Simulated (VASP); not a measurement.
Input:

```xyz
2
Lattice="1.4624 -2.5330 0.0000 1.4624 2.5330 0.0000 0.0000 0.0000 2.8484" Properties=species:S:1:pos:R:3 pbc="T T T"
W      0.0000     0.0000     0.0000
C      1.4624     0.8443     1.4242
```

Level of theory: PBE GGA, VASP's PBE PAW potentials (set 64) (plane waves; VASP). Run with 600 eV cut-off, 18×18×16 Γ-centred mesh, first-order Methfessel-Paxton smearing of 0.10 eV, potentials W_sv C.

Each row applies one change to this cell, which was relaxed at other settings and keeps the small stress of the first row; at a fixed cut-off the stress holds a Pulay part, so it need not integrate to ΔE exactly. Stress is in GPa, positive when the cell is compressed.

```
change                                    ΔE (meV/atom)     σxx     σyy    σzz  largest shear component, with its sign (GPa)  largest force (eV/Å)
----------------------------------------  -------------  ------  ------  -----  --------------------------------------------  --------------------
none                                                0.0   -0.22   -0.22   0.52                                          0.00                 0.000
biaxial strain of +0.5 % in the xy plane            1.6   -4.74   -4.74  -1.13                                          0.00                 0.000
biaxial strain of -0.5 % in the xy plane            1.5    4.55    4.55   2.26                                          0.00                 0.000
biaxial strain of +1.0 % in the xy plane            6.0   -9.03   -9.03  -2.71                                          0.00                 0.000
biaxial strain of -1.0 % in the xy plane              ?       ?       ?      ?                                             ?                     ?
biaxial strain of +1.5 % in the xy plane           13.3  -13.06  -13.06  -4.27                                          0.00                 0.000
biaxial strain of -1.5 % in the xy plane              ?       ?       ?      ?                                             ?                     ?
biaxial strain of +2.0 % in the xy plane           23.3  -16.87  -16.87  -5.79                                          0.00                 0.000
biaxial strain of -2.0 % in the xy plane           25.7   20.32   20.32   8.10                                          0.00                 0.000
biaxial strain of +2.5 % in the xy plane           35.8  -20.48  -20.48  -7.23                                          0.00                 0.000
biaxial strain of -2.5 % in the xy plane           40.7   26.13   26.13  10.25                                          0.00                 0.000
biaxial strain of +3.0 % in the xy plane           50.7  -23.91  -23.91  -8.58                                          0.00                 0.000
biaxial strain of -3.0 % in the xy plane           59.5   32.25   32.25  12.51                                          0.00                 0.000
```

Q: Fill in the missing entries.

A: 
- biaxial strain of -1.0 % in the xy plane, ΔE (meV/atom): 6.2
- biaxial strain of -1.0 % in the xy plane, σxx: 9.55
- biaxial strain of -1.0 % in the xy plane, σyy: 9.55
- biaxial strain of -1.0 % in the xy plane, σzz: 4.11
- biaxial strain of -1.0 % in the xy plane, largest shear component, with its sign (GPa): 0.00
- biaxial strain of -1.0 % in the xy plane, largest force (eV/Å): 0.000
- biaxial strain of -1.5 % in the xy plane, ΔE (meV/atom): 14.2
- biaxial strain of -1.5 % in the xy plane, σxx: 14.80
- biaxial strain of -1.5 % in the xy plane, σyy: 14.80
- biaxial strain of -1.5 % in the xy plane, σzz: 6.06
- biaxial strain of -1.5 % in the xy plane, largest shear component, with its sign (GPa): 0.00
- biaxial strain of -1.5 % in the xy plane, largest force (eV/Å): 0.000

Failed runs are left out, and for metals the shear rows, which the mesh's noise covers.

The compound is WC in the wc structure.
